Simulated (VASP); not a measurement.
# TiAs (P4/mmm) in VASP: single point with PBE

Aim: the single point of TiAs with PBE.

All numbers are computed with VASP 6.6.1; they aren't measurements. Logs are shortened: lines on timing, memory, paths and dates and some standing lists are left out, and cuts for length are marked.

## Step 1: The cell of the first run

It takes space group P4/mmm (No. 123, tetragonal). The conventional cell has a = 3.586 Å, b = 3.586 Å, c = 2.809 Å, α = 90.00°, β = 90.00°, γ = 90.00°. Within 3.3 Å of Ti (site symmetry 4/mmm) lie 4 As at 2.54 Å and 2 Ti at 2.81 Å. As (site symmetry 4/mmm) has 4 Ti at 2.54 Å and 2 As at 2.81 Å within 3.3 Å.

## Step 2: Single point, PBE

INCAR

```
SYSTEM = TiAs
ALGO     = Normal         ! electronic algorithm
EDIFF    = 1E-6           ! SCF threshold, eV
ENCUT    = 500            ! plane-wave cutoff, eV
GGA      = PE             ! functional
GGA_COMPAT= .False.      
ISIF     = 2              ! what is computed and relaxed
ISMEAR   = -1             ! smearing method
LASPH    = .True.         ! aspherical terms in the spheres
LCHARG   = .False.        ! write CHGCAR
LREAL    = .False.        ! projectors in reciprocal space
LWAVE    = .False.        ! write WAVECAR
NBANDS   = 16             ! bands
NELM     = 120            ! most SCF steps
PREC     = Accurate       ! precision mode
SIGMA    = 0.04           ! smearing width, eV
```

KPOINTS

```
k-points
0
Gamma
  5 5 5
  0 0 0
```

POSCAR

```
TiAs
1.0
    3.5863300000      0.0000000000      0.0000000000
    0.0000000000      3.5863300000      0.0000000000
    0.0000000000      0.0000000000      2.8093200000
Ti As
1 1
Direct
    0.0000000000      0.0000000000      0.0000000000
    0.5000000000      0.5000000000      0.0000000000
```

Potentials or basis: VASP PAW PBE potentials, release 64 (Ti_sv, As).

Command:

```console
cat potpaw_PBE.64/Ti_sv/POTCAR potpaw_PBE.64/As/POTCAR > POTCAR
mpirun -np 1 vasp_std > vasp.out
```

OUTCAR:

```text
SYSTEM = TiAs
   EDIFF = 1E-6
   ENCUT = 500
   GGA = PE
   ISIF = 2
   ISMEAR = -1
   LASPH = .True.
   LREAL = .False.
   NELM = 120
   PREC = Accurate

 ion  position               nearest neighbor table
   1  0.000  0.000  0.000-   2 2.54   2 2.54   2 2.54   2 2.54
   2  0.500  0.500  0.000-   1 2.54   1 2.54   1 2.54   1 2.54

  LATTYP: Found a simple tetragonal cell.
 ALAT       =     3.5863300000
 C/A-ratio  =     0.7833411872

  Lattice vectors:

 A1 = (   3.5863300000,   0.0000000000,   0.0000000000)
 A2 = (   0.0000000000,   3.5863300000,   0.0000000000)
 A3 = (   0.0000000000,   0.0000000000,   2.8093200000)

Analysis of symmetry for initial positions (statically):
=====================================================================
 Subroutine PRICEL returns:
 Original cell was already a primitive cell.

 Routine SETGRP: Setting up the symmetry group for a
 simple tetragonal supercell.

 Subroutine GETGRP returns: Found 16 space group operations
 (whereof 16 operations were pure point group operations)
 out of a pool of 16 trial point group operations.

The static configuration has the point symmetry D_4h.

Analysis of symmetry for dynamics (positions and initial velocities):
=====================================================================
 Subroutine PRICEL returns:
 Original cell was already a primitive cell.

 Routine SETGRP: Setting up the symmetry group for a
 simple tetragonal supercell.

 Subroutine GETGRP returns: Found 16 space group operations
 (whereof 16 operations were pure point group operations)
 out of a pool of 16 trial point group operations.

The dynamic configuration has the point symmetry D_4h.

 Subroutine INISYM returns: Found 16 space group operations
 (whereof 16 operations are pure point group operations),
 and found     1 'primitive' translations

----------------------------------------------------------------------------------------

                                     Primitive cell

  volume of cell :      36.1328

  direct lattice vectors                    reciprocal lattice vectors
     3.586330000  0.000000000  0.000000000     0.278836582  0.000000000  0.000000000
     0.000000000  3.586330000  0.000000000     0.000000000  0.278836582  0.000000000
     0.000000000  0.000000000  2.809320000     0.000000000  0.000000000  0.355958025

  length of vectors
     3.586330000  3.586330000  2.809320000     0.278836582  0.278836582  0.355958025

  position of ions in fractional coordinates (direct lattice)
     0.000000000  0.000000000  0.000000000
     0.500000000  0.500000000  0.000000000

  ion indices of the primitive-cell ions
   primitive index   ion index
                 1           1
                 2           2

----------------------------------------------------------------------------------------

 KPOINTS: k-points

Automatic generation of k-mesh.
 Grid dimensions read from file:
 generate k-points for:    5    5    5

 Generating k-lattice:

  Cartesian coordinates                     Fractional coordinates (reciprocal lattice)
     0.055767316  0.000000000  0.000000000     0.200000000  0.000000000  0.000000000
     0.000000000  0.055767316  0.000000000     0.000000000  0.200000000  0.000000000
     0.000000000  0.000000000  0.071191605     0.000000000  0.000000000  0.200000000

  Length of vectors
     0.055767316  0.055767316  0.071191605

  Shift w.r.t. Gamma in fractional coordinates (k-lattice)
     0.000000000  0.000000000  0.000000000

 Subroutine IBZKPT returns following result:
 ===========================================

 Found     18 irreducible k-points:

 Following reciprocal coordinates:
            Coordinates               Weight
  0.000000  0.000000  0.000000      1.000000
  0.200000  0.000000  0.000000      4.000000
  0.400000  0.000000  0.000000      4.000000
  0.200000  0.200000  0.000000      4.000000
  0.400000  0.200000  0.000000      8.000000
  0.400000  0.400000  0.000000      4.000000
[... 10 lines left out ...]
  0.400000  0.200000  0.400000     16.000000
  0.400000  0.400000  0.400000      8.000000
   k-points           NKPTS =     18   k-points in BZ     NKDIM =     18   number of bands    NBANDS=     16
   number of dos      NEDOS =    301   number of ions     NIONS =      2
   total plane-waves  NPLWV =  15680
   dimension x,y,z NGX =    28 NGY =   28 NGZ =   20
   dimension x,y,z NGXF=    56 NGYF=   56 NGZF=   40
   ions per type =               1   1
   NGX,Y,Z   is equivalent  to a cutoff of  12.98, 12.98, 11.84 a.u.
   NGXF,Y,Z  is equivalent  to a cutoff of  25.96, 25.96, 23.67 a.u.
 SYSTEM =  TiAs
   PREC   = accura    normal or accurate (medium, high low for compatibility)
   ISTART =      0    job   : 0-new  1-cont  2-samecut
   ICHARG =      2    charge: 1-file 2-atom 10-const
   ISPIN  =      1    spin polarized calculation?
   LNONCOLLINEAR =      F non collinear calculations
   LSORBIT =      F    spin-orbit coupling
   LASPH  =      T    aspherical Exc in radial PAW
   ENCUT  =  500.0 eV  36.75 Ry    6.06 a.u.   6.54  6.54  5.12*2*pi/ulx,y,z
   NELM   =    120;   NELMIN=  2; NELMDL= -5     # of ELM steps
   EDIFF  = 0.1E-05   stopping-criterion for ELM
   LREAL  =      F    real-space projection
   EDIFFG = 0.1E-04   stopping-criterion for IOM
   NSW    =      0    number of steps for IOM
   IBRION =     -1    ionic relax: 0-MD 1-quasi-New 2-CG
   NFREE  =      0    steps in history (QN), initial steepest desc. (CG)
   ISIF   =      2    stress and relaxation
   ISYM   =      2    0-nonsym 1-usesym 2-fastsym
   POTIM  = 0.5000    time-step for ionic-motion
   TEBEG  =    0.0;   TEEND  =   0.0 temperature during run
   PSTRESS=    0.0 pullay stress
   NELECT =      17.0000    total number of electrons
   NUPDOWN=      -1.0000    fix difference up-down
   EMIN   =  10.00;   EMAX   =-10.00  energy-range for DOS
   EFERMI =   0.00;   METHOD = LEGACY
   ISMEAR =    -1;   SIGMA  =   0.04  broadening in eV -4-tet -1-fermi 0-gaus
   EFERMI_NEDOS =   21; number of points for ismear=-14 and -15
   IALGO  =     38    algorithm
   IMIX   =      4    mixing-type and parameters
     AMIX     =   0.40;   BMIX     =  1.00
     AMIX_MAG =   1.60;   BMIX_MAG =  1.00
  volume/ion in A,a.u.               =      18.07       121.92
  Fermi-wavevector in a.u.,A,eV,Ry     =   1.273280  2.406150 22.058334  1.621242
  Thomas-Fermi vector in A             =   2.406112
   LORBIT       =      0    0 simple, 1 ext, 2 COOP (PROOUT), +10 PAW based schemes
   GGA     = PE    functional components
   LHFCALC =     F    Hartree Fock is set to
   AEXX    =    0.0000 exact exchange contribution
   IVDW    =     0    specifies the selected vdW correction
   LEPSILON=     F    determine dielectric tensor
   LRPA    =     F    only Hartree local field effects (RPA)
 non-spin polarized calculation
  energy-cutoff  :      500.00
  volume of cell :       36.13
 maximum number of plane-waves:       946
 NGX is ok and might be reduce to    28
   NGX = 13   NGY = 13   NGZ = 11

 number of electron      17.0000000 magnetization

 Free energy of the ion-electron system (eV)
  ---------------------------------------------------
  ext. energy  EPLUGINS =         0.00000000
  ---------------------------------------------------
  free energy    TOTEN  =       -12.86602379 eV

  energy without entropy =      -12.85423876  energy(sigma->0) =      -12.86013128

 E-fermi :   7.4787     XC(G=0): -10.9991

 val. band max:        7.3808498055   @ k =   0.2000   0.0000   0.0000
 cond. band min:       7.5008402440   @ k =   0.4000   0.2000   0.2000
 fundamental gap:      0.1199904385
 Fermi energy:         7.4787005866

 k-point     1 :       0.0000    0.0000    0.0000
  band No.  band energies     occupation
      1     -49.5346      2.00000
      2     -25.8807      2.00000
      3     -25.8807      2.00000
      4     -25.4252      2.00000
      5      -5.7217      2.00000
      6       5.8997      2.00000
[... 8 lines left out ...]
     15      16.2216      0.00000
     16      18.1845      0.00000

 k-point     2 :       0.2000    0.0000    0.0000
  band No.  band energies     occupation
      1     -49.5334      2.00000
      2     -25.9026      2.00000
      3     -25.8766      2.00000
      4     -25.4241      2.00000
      5      -5.3834      2.00000
      6       3.5897      2.00000
[... 8 lines left out ...]
     15      16.1298      0.00000
     16      18.0029      0.00000

 k-point     3 :       0.4000    0.0000    0.0000
  band No.  band energies     occupation
      1     -49.5315      2.00000
      2     -25.9377      2.00000
      3     -25.8699      2.00000
      4     -25.4224      2.00000
      5      -4.6893      2.00000
      6       1.4576      2.00000
[... 8 lines left out ...]
     15      15.6609      0.00000
     16      17.5987      0.00000

 k-point     4 :       0.2000    0.2000    0.0000
  band No.  band energies     occupation
      1     -49.5322      2.00000
      2     -25.8988      2.00000
      3     -25.8980      2.00000
      4     -25.4231      2.00000
      5      -5.1119      2.00000
      6       3.3085      2.00000
[... 8 lines left out ...]
     15      15.8768      0.00000
     16      16.2127      0.00000
[... 210 lines left out ...]
 k-point    16 :       0.2000    0.2000    0.4000
  band No.  band energies     occupation
      1     -49.4786      2.00000
      2     -25.8529      2.00000
      3     -25.8495      2.00000
      4     -25.8492      2.00000
      5      -2.8363      2.00000
      6       2.8064      2.00000
[... 8 lines left out ...]
     15      15.6436      0.00000
     16      18.2216      0.00000

 k-point    17 :       0.4000    0.2000    0.4000
  band No.  band energies     occupation
      1     -49.4767      2.00000
      2     -25.8809      2.00000
      3     -25.8491      2.00000
      4     -25.8435      2.00000
      5      -2.3378      2.00000
      6       3.0871      2.00000
[... 8 lines left out ...]
     15      15.8831      0.00000
     16      16.4369      0.00000

 k-point    18 :       0.4000    0.4000    0.4000
  band No.  band energies     occupation
      1     -49.4747      2.00000
      2     -25.8751      2.00000
      3     -25.8751      2.00000
      4     -25.8460      2.00000
      5      -2.2360      2.00000
      6       3.7381      2.00000
[... 8 lines left out ...]
     15      15.3143      0.00000
     16      15.3271      0.00000

------------------------ aborting loop because EDIFF is reached ----------------------------------------

  FORCE on cell =-STRESS in cart. coord.  units (eV):
  Direction    XX          YY          ZZ          XY          YZ          ZX
  --------------------------------------------------------------------------------------
  -------------------------------------------------------------------------------------
  Total        0.6413795      0.6413795      2.3905870      0.0000000      0.0000000      0.0000000
  in kB       28.4396297     28.4396297    106.0018470      0.0000000      0.0000000      0.0000000
  external PRESSURE =      54.2937022 kB  Pullay stress =       0.0000000 kB

 VOLUME and BASIS-vectors are now :
 -----------------------------------------------------------------------------
  energy-cutoff  :      500.00
  volume of cell :       36.13
      direct lattice vectors                 reciprocal lattice vectors
     3.586330000  0.000000000  0.000000000     0.278836582  0.000000000  0.000000000
     0.000000000  3.586330000  0.000000000     0.000000000  0.278836582  0.000000000
     0.000000000  0.000000000  2.809320000     0.000000000  0.000000000  0.355958025

 POSITION                                       TOTAL-FORCE (eV/Angst)
 -----------------------------------------------------------------------------------
      0.00000      0.00000      0.00000         0.000000      0.000000      0.000000
      1.79316      1.79316      0.00000         0.000000      0.000000      0.000000
 -----------------------------------------------------------------------------------
    total drift:                               -0.000000     -0.000000     -0.000000

  FREE ENERGIE OF THE ION-ELECTRON SYSTEM (eV)
  ---------------------------------------------------
  free  energy   TOTEN  =       -12.8660237949 eV

  energy  without entropy=      -12.8542387562  energy(sigma->0) =      -12.86013128
```

Wall time 18 s (1 thread of Intel Xeon 8259CL, shared host); peak memory 0.14 GiB.

What came out:

| Property | Result |
| --- | --- |
| Free energy | -12.8660 eV |
| Pressure | 5.4 GPa |
| Band gap on the k mesh | zero (an odd number of electrons rules out a gap without spin polarisation) |

Levels at points of the mesh, in eV from the Fermi level:
```
           k point  band 4  band 5  band 6  band 7  band 8  band 9  band 10  band 11  band 12  band 13
(0.00, 0.00, 0.00)  -32.90  -13.20   -1.58   -1.46   -1.22   -1.22     0.40     2.27     2.27     3.56
```

Caveat: the k points lie up to 0.45 Å⁻¹ apart, too coarse for converged energies and pressures of a metal; an odd number of electrons without spin polarisation forces a metal; a magnetic or distorted state may lie lower.

The gap in the log of VASP goes by the Fermi energy; the results here count the filled bands.